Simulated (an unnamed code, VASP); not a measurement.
## Si2BPC2: VASP beside the unnamed code

Wanted: the spread between two codes on one cell, functional and k mesh. The cell is taken from a series of runs on this material, whose earlier steps may have relaxed, scaled, displaced or heated it; both programs get it as it stands.

Method: plane waves, with VASP 6.6.1 beside it; HSE06, in the unnamed code.

## Step 1: The structure

The cell holds 12 atoms: 2 B, 2 P, 4 Si and 4 C. Its edges and angles: a = 3.123 Å, b = 4.423 Å, c = 9.418 Å, α = 90.0°, β = 90.0°, γ = 90.0°. It derives from BP. The structure's axis is c.

## Step 2: unnamed code: G0W0 gap, HSE06

The unnamed code runs on its PAW soft_1 files.

Quasiparticle shifts depend on high empty states and on the cores, so they are the hardest test of two PAW sets.

Input file input.yaml:

```yaml
crystal:
  lattice:
    - [3.1227157746, 0.0, 0.0]
    - [0.0, 4.4229345979, 1.60864e-05]
    - [0.0, 3.3678e-05, 9.4176319605]
  atoms:
    - { symbol: B, position: [0.0, -0.0471262999, 0.0720823415] }
    - { symbol: P, position: [0.5, 0.211259451, 0.0983089633] }
    - { symbol: B, position: [0.5, 0.4528809742, 0.2749186048] }
    - { symbol: P, position: [0.0, 0.7112628512, 0.2486944453] }
    - { symbol: Si, position: [0.0, 0.0291345413, 0.4359758668] }
    - { symbol: C, position: [0.5, 0.2688458755, 0.4267934494] }
    - { symbol: Si, position: [0.5, 0.5204750541, 0.5896900972] }
    - { symbol: C, position: [0.0, 0.7674112616, 0.5942206937] }
    - { symbol: Si, position: [0.0, 0.0204723415, 0.7573110778] }
    - { symbol: C, position: [0.5, 0.2674097425, 0.7527801341] }
    - { symbol: Si, position: [0.5, 0.5291298175, 0.9110258636] }
    - { symbol: C, position: [0.0, 0.7688443897, 0.9202063615] }
kpoints:
  mp_grid: { grid: [4, 4, 2] }
hamiltonian:
  xc: hse06
  pseudopotentials: { kind: paw, paw: { folder: soft_1 } }
scf:
  occupations: { method: fixed }
gw:
  n_empty_bands: 158
  ecut_chi: 66
  qp_bands: [v4, c4]
  qp_kpoints: band_edges
  screening: { model: contour_deformation }
```

Command:

```sh
dft run input.yaml --threads 4 --pin off --max-ram 17510MiB --backend cpu --events-out ev --progress --plain --runs-dir out
```

Numbers of over 12 decimals in the logs are rounded to 6 here.

Log:

```text
Warning: 2 symmetry operations that the atoms keep within the bar at which the run's group was sought (crystal.symmetry.tolerance 1.0e-5, or twice it) were not taken beside the 2 unitary ones that the detection took (of a slab, those that keep its plane). If the more symmetric cell is meant, write the vectors of crystal.lattice to more decimals, or, with the positions in fractional coordinates, give it by lengths and [...]
Engine: dft, aarch64-unknown-linux-gnu
Pseudopotentials: kind: paw
Pseudopotential: B, paw, valence charge 3, recommended cutoff 420 eV (normal), soft_1/B.paw
Pseudopotential: P, paw, valence charge 5, recommended cutoff 420 eV (normal), soft_1/P.paw
Pseudopotential: Si, paw, valence charge 4, recommended cutoff 420 eV (normal), soft_1/Si.paw
Pseudopotential: C, paw, valence charge 4, recommended cutoff 420 eV (normal), soft_1/C.paw
Functional definition: HSE06
  parameter a = 0.25
  parameter omega = 0.11/bohr
  exchange = pbe_x - a*pbe_x_sr(omega) + a*exact_x_sr(omega)
  correlation = pbe_c
davidson cushion auto → on  (no smearing: the cushion is to keep the highest requested band from converging to the state above it; pin scf.eigensolver.cushion to override)
Crystal: 12 atoms, lattice volume = 130.072 Å³
Basis set: ecut = 420 eV, 2543 PW (Γ)
Bands: 36, of which v1, the nominal top of the filled ones, is band 24 counted from 1 (23 counted from 0)
Symmetry: 2 space group operations
Space group: Pm (ITA 6), of the structure as read, at distance tolerance 5.1e-5 Å
k-points: 18 of 32 (time reversal used)
Non-local potential: B, projectors of the file, l = 0: 2, l = 1: 2, l = 2: 1
Non-local potential: P, projectors of the file, l = 0: 2, l = 1: 2, l = 2: 1
Non-local potential: Si, projectors of the file, l = 0: 2, l = 1: 2, l = 2: 1
Non-local potential: C, projectors of the file, l = 0: 2, l = 1: 2, l = 2: 1
PAW form: soft (Blöchl's): semilocal exchange-correlation on the pseudo side does not see the compensation charge
PAW frozen core: B, regenerated for the run's functional, and the local potential with it (the file was generated under x = pbe(κ = 0.804, μ = 0.219515), c = pbe(β = 0.066725))
PAW frozen core: P, regenerated for the run's functional, and the local potential with it (the file was generated under x = pbe(κ = 0.804, μ = 0.219515), c = pbe(β = 0.066725))
PAW frozen core: Si, regenerated for the run's functional, and the local potential with it (the file was generated under x = pbe(κ = 0.804, μ = 0.219515), c = pbe(β = 0.066725))
PAW frozen core: C, regenerated for the run's functional, and the local potential with it (the file was generated under x = pbe(κ = 0.804, μ = 0.219515), c = pbe(β = 0.066725))
PAW one-centre angular grid: B, 110 points (default); XC on 64 Gauss nodes
PAW one-centre angular grid: P, 110 points (default); XC on 64 Gauss nodes
PAW one-centre angular grid: Si, 110 points (default); XC on 64 Gauss nodes
PAW one-centre angular grid: C, 110 points (default); XC on 64 Gauss nodes
Initial density: superposition of atomic densities (chi_scale 0.1, normalization cell, long waves kept (reshape's long-wave potential 0.27 eV rms))
Initial wavefunctions: pseudopotential atomic-orbital guess
Functional: x = pbe(κ = 0.804, μ = 0.219515), c = pbe(β = 0.066725), warm-up for x = pbe(κ = 0.804, μ = 0.219515) + 0.25 (exact − pbe) at short range (hse, ω = 0.207870 Å⁻¹), c = pbe(β = 0.066725); HSE06 as pw.x's `hse` composes it (authors' and Libxc's form: `xc: wpbeh`)
SCF iter   1: F=—  HF=-5379.310797 eV  |F-HF|=—  |Δ(HF+E_count)|=         —  Δρ=1.17e-1  dr2=2.26e1  ethr=1.00e-1  ⟨swp⟩=5.2  Hψ=2584  notcnv=0
preconditioner: auto → none  [insulator: Δε(μ)=1.817 eV  Ē_g=11.951 eV  n_scr=22 (ndim 8)  ℏωp=22.6 eV  f_vac=0.000]
SCF iter   2: F=—  HF=-5373.079077 eV  |F-HF|=—  |Δ(HF+E_count)|=    6.23e0  Δρ=4.54e-2  dr2=2.36e0  ethr=4.71e-2  ⟨swp⟩=3.4  Hψ=1877  notcnv=0
[...]
Stability not checked: this state was not tested for a lower state beside it, because the functional holds exact exchange (a hybrid, or Hartree-Fock), whose exchange loop this test does not read (fock_operator; see scf.lower_state_search)
Free energy (F): -5376.312493 eV
Frozen-core exchange: fock
Harris-Foulkes:  -5376.312493 eV  (|F-HF|=5.72e-8)
Internal energy: -5376.312493 eV  (E = F + TS)
E sigma→0 (E₀):  -5376.312493 eV
Fermi energy:    9.686225 eV
--- Per-component energies (eV) ---
  E_band       = 102.541068
  E_kinetic    = 773.182507
  E_local      = -517.080032  (includes V_loc(G=0)·N_el)
  E_nonlocal   = 255.142205
  E_hartree    = 169.969403
  E_xc         = -516.743553
  E_vxc        = -515.126573  (∫ρ·V_xc dr)
  E_exx        = -87.951707  (= α·E_x^exact, valence–valence)
  E_paw        = -3752.679415  (= ΣΔE_a)
  E_vpaw       = -57.611278  (= ΣTr[D̂ρ^β])
  E_aug_tail   = 0.000229  (compensation charges beyond the density's cutoff)
  E_ewald      = -1699.670374
  E_core_change = -0.481756  (= ΣΔE_core)
  E_smearing   = -0.000000  (= −TS)
  E_closure    = 0.000000  (closes the sum)
  Σ components = -5376.312493   (vs F -5376.312493, Δ=0.00e0)
--- Band table (eV; the first three rows and the last of 18) ---
  k-point 0: bands = [... 20 lower, 8.2684, 8.8072, 9.1616, 9.6409, 10.9844, 12.6040, 13.2562, 13.5422, ... 4 higher]
  k-point 1: bands = [... 20 lower, 7.8238, 8.3955, 8.7228, 9.6862, 11.7279, 12.3217, 13.7323, 14.6912, ... 4 higher]
  k-point 2: bands = [... 20 lower, 8.0660, 8.1838, 8.2677, 8.9454, 11.5763, 13.1753, 13.7294, 14.0214, ... 4 higher]
  k-point 17: bands = [... 20 lower, 6.7151, 6.7151, 7.2208, 7.2208, 14.2796, 14.2796, 14.7804, 14.7805, ... 4 higher]
  guard bands above this table: 4 of the run's 36 bands. The solve was not asked for them (output.publish_guard_bands: true or output.eigenvalues: true publishes all)
--- G₀W₀: contour deformation, 6 samples at zero and on the imaginary axis and 1 off it, 32 q-points, 158 empty bands' worth ---
  eigenvalues of the whole cell's RPA ε∞ on this k-mesh (on a slab, of 1 + 4πα/V) = 6.4802, 6.5103, 7.5013; static W/v taken at q = 0 is 0.143395
  gw.qp_kpoints: band_edges: 8 of 18 stored k-points solved, in 1 pass; an edge of the gap read off the rows below is read off those points alone
    valence top: of the k-points left out ik 2 came nearest to being solved in a further pass, in band 24 (counted from 1, as in the quasiparticle table): it holds the edge there only if its correction is more favourable than any solved in that band by at least 0.722 eV; those differ by 0.154 eV
    conduction bottom: of the k-points left out ik 2 came nearest to being solved in a further pass, in band 25 (counted from 1, as in the quasiparticle table): it holds the edge there only if its correction is more favourable than any solved in that band by at least 0.633 eV; those differ by 0.123 eV
    ik  band        ε_KS         Σx   Σc(E_QP)       V_xc       Z   E_QP_lin       E_QP  E_QP is
     0    21      8.2684   -18.1832     2.4354   -16.0925  0.8100     8.6124     8.6131  root
     0    22      8.8072   -17.6143     2.0963   -15.8482  0.8152     9.1368     9.1374  root
     0    23      9.1616   -17.5067     1.9842   -15.8513  0.8164     9.4898     9.4903  root
     0    24      9.6409   -17.2468     1.8712   -15.6594  0.8162     9.9243     9.9247  root
     0    25     10.9844    -6.9480    -3.7563   -11.0329  0.8324    11.3134    11.3129  root
     0    26     12.6040    -7.2200    -3.9626   -11.5506  0.8275    12.9728    12.9720  root
     0    27     13.2562    -6.9552    -4.1703   -11.4971  0.8262    13.6287    13.6278  root
     0    28     13.5422    -7.0856    -4.1309   -11.6180  0.8280    13.9448    13.9437  root
     1    21      7.8238   -17.7022     2.2651   -15.7234  0.8107     8.1097     8.1102  root
     1    22      8.3955   -18.2413     2.4614   -16.1560  0.8114     8.7708     8.7716  root
     1    23      8.7228   -17.1001     1.9074   -15.4360  0.8153     8.9659     8.9663  root
     1    24      9.6862   -17.3128     1.8731   -15.7297  0.8163     9.9759     9.9763  root
     1    25     11.7279    -6.9511    -3.9166   -11.2207  0.8305    12.0816    12.0809  root
     1    26     12.3217    -7.0392    -3.9742   -11.3676  0.8282    12.6767    12.6759  root
     1    27     13.7323    -7.2657    -4.1303   -11.7976  0.8196    14.1350    14.1339  root
     1    28     14.6912    -7.3193    -4.3025   -12.0588  0.8181    15.1297    15.1283  root
     3    21      7.9433   -17.9221     2.4418   -15.7834  0.8088     8.2458     8.2464  root
     3    22      8.3183   -17.7317     2.2055   -15.8400  0.8132     8.6315     8.6320  root
     3    23      8.7200   -17.5092     2.0384   -15.7773  0.8142     9.0260     9.0265  root
     3    24      8.9674   -17.2249     1.9941   -15.4874  0.8133     9.2237     9.2241  root
     3    25     12.3657    -6.9067    -4.0398   -11.3053  0.8287    12.7253    12.7245  root
     3    26     12.7752    -7.2112    -4.0310   -11.6168  0.8260    13.1506    13.1497  root
     3    27     14.1033    -7.3675    -4.1717   -11.9501  0.8185    14.5154    14.5142  root
     3    28     14.5630    -7.7714    -4.2669   -12.5018  0.8157    15.0282    15.0266  root
[...]
16    21      7.3836   -17.9543     2.4778   -15.7733  0.8081     7.6797     7.6803  root
    16    22      7.3836   -17.9543     2.4778   -15.7733  0.8081     7.6797     7.6803  root
    16    23      7.6292   -17.9088     2.4021   -15.8153  0.8092     7.9373     7.9379  root
    16    24      7.6292   -17.9088     2.4021   -15.8153  0.8092     7.9373     7.9379  root
    16    25     14.1949    -8.0134    -4.1585   -12.6166  0.8194    14.6411    14.6397  root
    16    26     14.1949    -8.0134    -4.1585   -12.6166  0.8194    14.6411    14.6397  root
    16    27     14.4654    -7.6498    -4.2019   -12.3044  0.8169    14.9196    14.9181  root
    16    28     14.4656    -7.6500    -4.2019   -12.3046  0.8169    14.9198    14.9182  root
```

Wall time 3.1 min (4 threads of Arm Neoverse V1, shared host); peak memory 3.3 GiB.

(Part 1 of 2 ends here.)

[Lines on the potential files, build, host, timing and source positions are cut from VASP's logs without a mark.]

[Logs are printed without paths, hosts, clocks, repeated set-up lines and the standing remarks that a program may print on its own settings, such as how far it seeks lower states.]

[Hosts, paths, dates, database ids (printed as entryN), source tags and the programs' standing remarks are cut or masked in the printed files.]

[VASP runs that did not converge can be left out without a line of their own.]
